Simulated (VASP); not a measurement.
# BaAlCu (BaAlCu in the AlB2 type) (P-6m2) in VASP: notebook

The runs below take BaAlCu (BaAlCu in the AlB2 type) through single point, relaxation of cell and atoms, with PBEsol.

Everything below comes from runs of VASP 6.6.1. Logs are shortened: lines on timing, memory, paths and dates and some standing lists are left out, and cuts for length are marked.

## Step 1: The cell of the first run

The structure is hexagonal, space group P-6m2 (No. 187). Conventional cell: a = 4.316 Å, b = 4.316 Å, c = 4.933 Å, α = 90.00°, β = 90.00°, γ = 120.00°. Ba (site symmetry -6m2) has 6 Al at 3.51 Å and 6 Cu at 3.51 Å and 6 Ba at 4.32 Å within 4.6 Å. Within 3.3 Å of Al (site symmetry -6m2) lie 3 Cu at 2.49 Å. Cu (site symmetry -6m2) has 3 Al at 2.49 Å within 3.3 Å.

## Step 2: Single point, PBEsol

The input, INCAR:

```
SYSTEM = BaAlCu
ALGO = Normal
EDIFF = 1E-7
ENCUT = 520
GGA = PS
ISIF = 2
ISMEAR = 0
LASPH = .TRUE.
LCHARG = .TRUE.
LELF = .TRUE.
LREAL = .FALSE.
LVHAR = .TRUE.
LWAVE = .FALSE.
NBANDS = 19
NELM = 60
PREC = Accurate
SIGMA = 0.1
```

The input, KPOINTS:

```
k-points
0
G
  9 9 6
  0 0 0
```

The input, POSCAR:

```
BaAlCu
1.0
    4.3162026937     -0.0000026776      0.0000000000
   -2.1580990279      3.7379425194      0.0000000000
    0.0000000000      0.0000000000      4.9334771004
Ba Al Cu
1 1 1
Direct
    0.0000000000      0.0000000000      0.0000000000
    0.3333333333      0.6666666667      0.5000000000
    0.6666666667      0.3333333333      0.5000000000
```

Potentials or basis: VASP PAW PBE potentials, release 64 (Ba_sv, Al, Cu).

Started as:

```bash
$ cat potpaw_PBE.64/Ba_sv/POTCAR potpaw_PBE.64/Al/POTCAR potpaw_PBE.64/Cu/POTCAR > POTCAR
$ mpirun -np 1 vasp_std > vasp.out
```

OUTCAR:

```text
SYSTEM = BaAlCu
   EDIFF = 1E-7
   ENCUT = 520
   GGA = PS
   ISIF = 2
   ISMEAR = 0
   LASPH = .TRUE.
   LREAL = .FALSE.
   NELM = 60
   PREC = Accurate

 ion  position               nearest neighbor table
   1  0.000  0.000  0.000-   2 3.51   3 3.51   2 3.51   3 3.51   2 3.51   2 3.51   3 3.51   3 3.51
                             3 3.51   3 3.51   2 3.51   2 3.51
   2  0.333  0.667  0.500-   3 2.49   3 2.49   3 2.49   1 3.51   1 3.51   1 3.51   1 3.51   1 3.51
                             1 3.51
   3  0.667  0.333  0.500-   2 2.49   2 2.49   2 2.49   1 3.51   1 3.51   1 3.51   1 3.51   1 3.51
                             1 3.51

  LATTYP: Found a hexagonal cell.
 ALAT       =     4.3162026937
 C/A-ratio  =     1.1430133037

  Lattice vectors:

 A1 = (   4.3162026937,  -0.0000026776,   0.0000000000)
 A2 = (  -2.1580990279,   3.7379425194,   0.0000000000)
 A3 = (   0.0000000000,   0.0000000000,   4.9334771004)

Analysis of symmetry for initial positions (statically):
=====================================================================
 Subroutine PRICEL returns:
 Original cell was already a primitive cell.

 Routine SETGRP: Setting up the symmetry group for a
 hexagonal supercell.

 Subroutine GETGRP returns: Found 12 space group operations
 (whereof 12 operations were pure point group operations)
 out of a pool of 24 trial point group operations.

The static configuration has the point symmetry D_3h.

Analysis of symmetry for dynamics (positions and initial velocities):
=====================================================================
 Subroutine PRICEL returns:
 Original cell was already a primitive cell.

 Routine SETGRP: Setting up the symmetry group for a
 hexagonal supercell.

 Subroutine GETGRP returns: Found 12 space group operations
 (whereof 12 operations were pure point group operations)
 out of a pool of 24 trial point group operations.

The dynamic configuration has the point symmetry D_3h.

 Subroutine INISYM returns: Found 12 space group operations
 (whereof 12 operations are pure point group operations),
 and found     1 'primitive' translations

----------------------------------------------------------------------------------------

                                     Primitive cell

  volume of cell :      79.5953

  direct lattice vectors                    reciprocal lattice vectors
     4.316202694 -0.000002678  0.000000000     0.231685217  0.133763331  0.000000000
    -2.158099028  3.737942519  0.000000000     0.000000166  0.267526949  0.000000000
     0.000000000  0.000000000  4.933477100     0.000000000  0.000000000  0.202696796

  length of vectors
     4.316202694  4.316202694  4.933477100     0.267526949  0.267526949  0.202696796

  position of ions in fractional coordinates (direct lattice)
     0.000000000  0.000000000  0.000000000
     0.333333333  0.666666667  0.500000000
     0.666666667  0.333333333  0.500000000

  ion indices of the primitive-cell ions
   primitive index   ion index
                 1           1
                 2           2
                 3           3

----------------------------------------------------------------------------------------

 KPOINTS: k-points

Automatic generation of k-mesh.
 Grid dimensions read from file:
 generate k-points for:    9    9    6

 Generating k-lattice:

  Cartesian coordinates                     Fractional coordinates (reciprocal lattice)
     0.025742802  0.014862592  0.000000000     0.111111111  0.000000000  0.000000000
     0.000000018  0.029725217  0.000000000     0.000000000  0.111111111  0.000000000
     0.000000000  0.000000000  0.033782799     0.000000000  0.000000000  0.166666667

  Length of vectors
     0.029725217  0.029725217  0.033782799

  Shift w.r.t. Gamma in fractional coordinates (k-lattice)
     0.000000000  0.000000000  0.000000000

 Subroutine IBZKPT returns following result:
 ===========================================

 Found     48 irreducible k-points:

 Following reciprocal coordinates:
            Coordinates               Weight
  0.000000  0.000000  0.000000      1.000000
  0.111111  0.000000  0.000000      6.000000
  0.222222  0.000000  0.000000      6.000000
  0.333333 -0.000000  0.000000      6.000000
  0.444444  0.000000  0.000000      6.000000
  0.111111  0.111111  0.000000      6.000000
[... 16 lines left out ...]
  0.333333  0.222222  0.166667     24.000000
  0.333333  0.333333  0.166667      4.000000
 [... further k-points ...]
   k-points           NKPTS =     48   k-points in BZ     NKDIM =     48   number of bands    NBANDS=     19
   number of dos      NEDOS =    301   number of ions     NIONS =      3
   total plane-waves  NPLWV =  40960
   dimension x,y,z NGX =    32 NGY =   32 NGZ =   40
   dimension x,y,z NGXF=    64 NGYF=   64 NGZF=   80
   ions per type =               1   1   1
   NGX,Y,Z   is equivalent  to a cutoff of  12.33, 12.33, 13.48 a.u.
   NGXF,Y,Z  is equivalent  to a cutoff of  24.65, 24.65, 26.96 a.u.
 SYSTEM =  BaAlCu
   PREC   = accura    normal or accurate (medium, high low for compatibility)
   ISTART =      0    job   : 0-new  1-cont  2-samecut
   ICHARG =      2    charge: 1-file 2-atom 10-const
   ISPIN  =      1    spin polarized calculation?
   LNONCOLLINEAR =      F non collinear calculations
   LSORBIT =      F    spin-orbit coupling
   LASPH  =      T    aspherical Exc in radial PAW
   ENCUT  =  520.0 eV  38.22 Ry    6.18 a.u.   8.03  8.03  9.17*2*pi/ulx,y,z
   NELM   =     60;   NELMIN=  2; NELMDL= -5     # of ELM steps
   EDIFF  = 0.1E-06   stopping-criterion for ELM
   LREAL  =      F    real-space projection
   EDIFFG = 0.1E-05   stopping-criterion for IOM
   NSW    =      0    number of steps for IOM
   IBRION =     -1    ionic relax: 0-MD 1-quasi-New 2-CG
   NFREE  =      0    steps in history (QN), initial steepest desc. (CG)
   ISIF   =      2    stress and relaxation
   ISYM   =      2    0-nonsym 1-usesym 2-fastsym
   POTIM  = 0.5000    time-step for ionic-motion
   TEBEG  =    0.0;   TEEND  =   0.0 temperature during run
   PSTRESS=    0.0 pullay stress
   NELECT =      24.0000    total number of electrons
   NUPDOWN=      -1.0000    fix difference up-down
   EMIN   =  10.00;   EMAX   =-10.00  energy-range for DOS
   EFERMI =   0.00;   METHOD = LEGACY
   ISMEAR =     0;   SIGMA  =   0.10  broadening in eV -4-tet -1-fermi 0-gaus
   EFERMI_NEDOS =   21; number of points for ismear=-14 and -15
   IALGO  =     38    algorithm
   IMIX   =      4    mixing-type and parameters
     AMIX     =   0.40;   BMIX     =  1.00
     AMIX_MAG =   1.60;   BMIX_MAG =  1.00
  volume/ion in A,a.u.               =      26.53       179.05
  Fermi-wavevector in a.u.,A,eV,Ry     =   1.097782  2.074507 16.396726  1.205125
  Thomas-Fermi vector in A             =   2.234148
   LORBIT       =      0    0 simple, 1 ext, 2 COOP (PROOUT), +10 PAW based schemes
   GGA     = PS    functional components
   LHFCALC =     F    Hartree Fock is set to
   AEXX    =    0.0000 exact exchange contribution
   IVDW    =     0    specifies the selected vdW correction
   LEPSILON=     F    determine dielectric tensor
   LRPA    =     F    only Hartree local field effects (RPA)
 non-spin polarized calculation
 Gauss-broadening in eV      SIGMA  =   0.10
  energy-cutoff  :      520.00
  volume of cell :       79.60
 maximum number of plane-waves:      2160
   NGX = 17   NGY = 17   NGZ = 19

 number of electron      23.9999999 magnetization

 Free energy of the ion-electron system (eV)
  ---------------------------------------------------
  ext. energy  EPLUGINS =         0.00000000
  ---------------------------------------------------
  free energy    TOTEN  =       -10.61237655 eV

  energy without entropy =      -10.59557343  energy(sigma->0) =      -10.60397499

 E-fermi :   3.7213     XC(G=0):  -9.4256

 val. band max:        3.7165229424   @ k =   0.2222   0.1111   0.0000
 cond. band min:       3.7292150546   @ k =   0.3333   0.1111   0.3333
 fundamental gap:      0.0126921122
 Fermi energy:         3.7213028419

 k-point     1 :       0.0000    0.0000    0.0000
  band No.  band energies     occupation
      1     -23.9943      2.00000
      2      -9.2225      2.00000
      3      -9.0324      2.00000
      4      -9.0324      2.00000
      5      -3.1240      2.00000
      6       0.4493      2.00000
[... 11 lines left out ...]
     18       9.0397      0.00000
     19       9.0403      0.00000

 k-point     2 :       0.1111    0.0000    0.0000
  band No.  band energies     occupation
      1     -23.9888      2.00000
      2      -9.2101      2.00000
      3      -9.1106      2.00000
      4      -9.0482      2.00000
      5      -2.9620      2.00000
      6       0.4221      2.00000
[... 11 lines left out ...]
     18       8.2952      0.00000
     19       8.3020      0.00000

 k-point     3 :       0.2222    0.0000    0.0000
  band No.  band energies     occupation
      1     -23.9747      2.00000
      2      -9.2983      2.00000
      3      -9.1784      2.00000
      4      -9.0876      2.00000
      5      -2.5113      2.00000
      6       0.3479      2.00000
[... 11 lines left out ...]
     18       8.2255      0.00000
     19       8.8549      0.00000

 k-point     4 :       0.3333   -0.0000    0.0000
  band No.  band energies     occupation
      1     -23.9586      2.00000
      2      -9.4967      2.00000
      3      -9.1418      2.00000
      4      -9.1316      2.00000
      5      -1.8584      2.00000
      6       0.2454      2.00000
[... 11 lines left out ...]
     18       8.4968      0.00000
     19       8.6698      0.00000

 k-point     5 :       0.4444    0.0000    0.0000
  band No.  band energies     occupation
      1     -23.9481      2.00000
      2      -9.6190      2.00000
      3      -9.1599      2.00000
      4      -9.1176      2.00000
      5      -1.1922      2.00000
      6       0.1120      2.00000
[... 11 lines left out ...]
     18       8.6296      0.00000
     19       9.1500      0.00000

 k-point     6 :       0.1111    0.1111    0.0000
  band No.  band energies     occupation
      1     -23.9790      2.00000
      2      -9.2362      2.00000
      3      -9.1881      2.00000
      4      -9.0829      2.00000
      5      -2.6558      2.00000
      6       0.3734      2.00000
[... 11 lines left out ...]
     18       8.6410      0.00000
     19       9.2336      0.00000

 k-point     7 :       0.2222    0.1111    0.0000
  band No.  band energies     occupation
      1     -23.9639      2.00000
      2      -9.4122      2.00000
      3      -9.1539      2.00000
      4      -9.1410      2.00000
      5      -2.1031      2.00000
      6       0.2929      2.00000
[... 11 lines left out ...]
     18       8.9072      0.00000
     19       9.5028      0.00000

 k-point     8 :       0.3333    0.1111    0.0000
  band No.  band energies     occupation
      1     -23.9506      2.00000
      2      -9.5573      2.00000
      3      -9.1919      2.00000
      4      -9.1233      2.00000
      5      -1.4242      2.00000
      6       0.2092      2.00000
[... 256 lines left out ...]
 k-point    20 :       0.3333    0.1111    0.1667
  band No.  band energies     occupation
      1     -23.9494      2.00000
      2      -9.5461      2.00000
      3      -9.1880      2.00000
      4      -9.1637      2.00000
      5      -1.4333      2.00000
      6       0.2644      2.00000
[... 11 lines left out ...]
     18       9.3493      0.00000
     19      10.3295      0.00000

 k-point    21 :       0.4444    0.1111    0.1667
  band No.  band energies     occupation
      1     -23.9442      2.00000
      2      -9.6005      2.00000
      3      -9.2077      2.00000
      4      -9.1491      2.00000
      5      -1.1040      2.00000
      6       0.2362      2.00000
[... 11 lines left out ...]
     18       9.6845      0.00000
     19      10.1610      0.00000

 k-point    22 :       0.2222    0.2222    0.1667
  band No.  band energies     occupation
      1     -23.9504      2.00000
      2      -9.4931      2.00000
      3      -9.2320      2.00000
      4      -9.1666      2.00000
      5      -1.5039      2.00000
      6       0.2884      2.00000
[... 11 lines left out ...]
     18       9.3959      0.00000
     19       9.7350      0.00000

 k-point    23 :       0.3333    0.2222    0.1667
  band No.  band energies     occupation
      1     -23.9423      2.00000
      2      -9.5334      2.00000
      3      -9.3104      2.00000
      4      -9.1442      2.00000
      5      -1.0546      2.00000
      6       0.3274      2.00000
[... 11 lines left out ...]
     18       9.5331      0.00000
     19      10.6692      0.00000

 k-point    24 :       0.3333    0.3333    0.1667
  band No.  band energies     occupation
      1     -23.9395      2.00000
      2      -9.4540      2.00000
      3      -9.4343      2.00000
      4      -9.1364      2.00000
      5      -0.8906      2.00000
      6       0.4561      2.00000
[... 11 lines left out ...]
     18      10.3046      0.00000
     19      10.9511      0.00000

 [... further k-points ...]

------------------------ aborting loop because EDIFF is reached ----------------------------------------

  FORCE on cell =-STRESS in cart. coord.  units (eV):
  Direction    XX          YY          ZZ          XY          YZ          ZX
  --------------------------------------------------------------------------------------
  -------------------------------------------------------------------------------------
  Total        0.1750900      0.1750900      0.2636221      0.0000000      0.0000000      0.0000000
  in kB        3.5243944      3.5243944      5.3064612      0.0000000      0.0000000      0.0000000
  external PRESSURE =       4.1184167 kB  Pullay stress =       0.0000000 kB

 VOLUME and BASIS-vectors are now :
 -----------------------------------------------------------------------------
  energy-cutoff  :      520.00
  volume of cell :       79.60
      direct lattice vectors                 reciprocal lattice vectors
     4.316202694 -0.000002678  0.000000000     0.231685217  0.133763331  0.000000000
    -2.158099028  3.737942519  0.000000000     0.000000166  0.267526949  0.000000000
     0.000000000  0.000000000  4.933477100     0.000000000  0.000000000  0.202696796

 POSITION                                       TOTAL-FORCE (eV/Angst)
 -----------------------------------------------------------------------------------
      0.00000      0.00000      0.00000        -0.000000      0.000000      0.000000
      0.00000      2.49196      2.46674         0.000000      0.000000      0.000000
      2.15810      1.24598      2.46674        -0.000000     -0.000000      0.000000
 -----------------------------------------------------------------------------------
    total drift:                               -0.000004      0.000002      0.000000

  FREE ENERGIE OF THE ION-ELECTRON SYSTEM (eV)
  ---------------------------------------------------
  free  energy   TOTEN  =       -10.6123765488 eV

  energy  without entropy=      -10.5955734272  energy(sigma->0) =      -10.60397499
```

Run time: 34 s. Hardware: 1 thread of AMD EPYC 9R45 (Zen 5), shared host; peak memory 0.22 GiB.

What came out:

```yaml
Free_energy: -10.6124 eV
Pressure: 0.4 GPa
Band_gap_on_the_k_mesh: zero (bands 12 and 13 overlap by 2.84 eV)
```

Caveat: the PAW data sets were made with another functional, which shifts forces and pressure a little; spin-orbit coupling is left out, which moves the levels of the heavy elements.

## Step 3: Relaxation of cell and atoms, PBEsol

This run uses another cell than the first one, of 30.54 Å³/atom.

The input, INCAR:

```
PREC = Accurate
ENCUT = 600
EDIFF = 1E-7
ISMEAR = 0
SIGMA = 0.1
LREAL = F
LASPH = T
NELM = 60
ALGO = Normal
ISIF = 3
LWAVE = F
LCHARG = F
GGA = PS
IBRION = 2
NSW = 100
EDIFFG = -0.005
```

The input, KPOINTS:

```
regular mesh
0
Gamma
  9 9 6
```

The input, POSCAR:

```
BaAlCu
1.0
    4.6532900000      0.0000000000      0.0000000000
   -2.3266400000      4.0298700000      0.0000000000
    0.0000000000      0.0000000000      4.8859500000
Ba Al Cu
1 1 1
Direct
    0.0000000000      0.0000000000      0.0000000000
    0.3333333300      0.6666666700      0.5000000000
    0.6666666700      0.3333333300      0.5000000000
```

Potentials or basis: VASP PAW PBE potentials, release 64 (Ba_sv, Al, Cu).

Started as:

```bash
$ cat potpaw_PBE.64/Ba_sv/POTCAR potpaw_PBE.64/Al/POTCAR potpaw_PBE.64/Cu/POTCAR > POTCAR
$ mpirun -np 1 vasp_std > vasp.out
```

It took 4.8 min on 1 thread of AMD EPYC 9R45 (Zen 5), shared host; peak memory 0.29 GiB.

It converged, with:

```yaml
Free_energy: -10.6154 eV
Relaxed_volume: 26.86 Å³/atom
Relaxed_cell: a = 4.303 Å, b = 4.303 Å, c = 5.026 Å, α = 90.00°, β = 90.00°, γ = 120.00°
Space_group_after_relaxing_to_0.1_Å: P-6m2 (No. 187)
Energy_gained_by_relaxing: 60.7 meV/atom
Ionic_steps: 9
Pressure_after_relaxing: 0.0 GPa
Band_gap_on_the_k_mesh: zero (bands 12 and 13 overlap by 2.81 eV)
```

Step by step:
| step | energy change (eV) | largest force (eV/Å) | pressure (GPa) | volume (Å³) |
| --- | --- | --- | --- | --- |
| 1 | 0.0000 | 0.0000 | -4.20 | 91.62 |
| 2 | -0.1729 | 0.0000 | -0.63 | 81.41 |
| 3 | -0.1759 | 0.0000 | 0.00 | 80.15 |
| 4 | -0.1759 | 0.0000 | 0.10 | 79.93 |
| 5 | -0.1764 | 0.0000 | 0.09 | 79.98 |
| 6 | -0.1776 | 0.0000 | 0.04 | 80.15 |
| 7 | -0.1791 | 0.0000 | -0.08 | 80.45 |
| 8 | -0.1817 | 0.0000 | -0.28 | 80.98 |
| 9 | -0.1822 | 0.0000 | -0.02 | 80.58 |

Final structure:
```
Ba Al Cu
1.0
     4.30256    0.00000    0.00000
    -2.15127    3.72613    0.00000
     0.00000    0.00000    5.02597
Ba Al Cu
1 1 1
Direct
  0.00000 0.00000 0.00000
  0.33333 0.66667 0.50000
  0.66667 0.33333 0.50000
```

Levels at points of the mesh, in eV from the Fermi level:
| k point | band 8 | band 9 | band 10 | band 11 | band 12 | band 13 | band 14 | band 15 | band 16 |
| --- | --- | --- | --- | --- | --- | --- | --- | --- | --- |
| (0.00, 0.00, 0.00) | -3.01 | -2.86 | -2.86 | 0.30 | 0.44 | 1.21 | 1.21 | 3.86 | 4.28 |
| (0.00, 0.00, 0.50) | -2.87 | -2.87 | -2.71 | -2.61 | 2.52 | 2.65 | 2.65 | 2.80 | 2.80 |

Caveat: the PAW data sets were made with another functional, which shifts forces and pressure a little; spin-orbit coupling is left out, which moves the levels of the heavy elements.

The gap in the log of VASP goes by the Fermi energy; the results here count the filled bands.